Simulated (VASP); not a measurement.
Given:

```
CELL_PARAMETERS angstrom
      0.00000     3.19198     3.19198
      3.19198     0.00000     3.19198
      3.19198     3.19198     0.00000
ATOMIC_POSITIONS crystal
  K  0.00000 0.00000 0.00000
  Cl 0.51566 0.48434 0.51566
```

Calculation: PBE GGA, VASP's PBE PAW potentials (set 64) (plane waves; VASP 6.6.1). Numerical set-up: 480 eV cut-off, 8×8×8 Γ-centred mesh, Gaussian smearing of 0.050 eV, potentials K_sv Cl.

Q: Give the force on each atom (eV/Å).

A: 
| atom | Fx | Fy | Fz |
|---|---|---|---|
| K1 | 0.000 | 0.113 | 0.000 |
| Cl2 | 0.000 | -0.113 | 0.000 |

Q: Give the stress tensor in GPa (positive for a compressed cell).

A: 
```
-0.03   0.00   0.00
 0.00   0.19   0.00
 0.00   0.00  -0.03
```
The pressure is its mean diagonal, 0.04 GPa.

The compound is KCl in the rock salt structure. This cell was strained or had an atom moved on purpose.
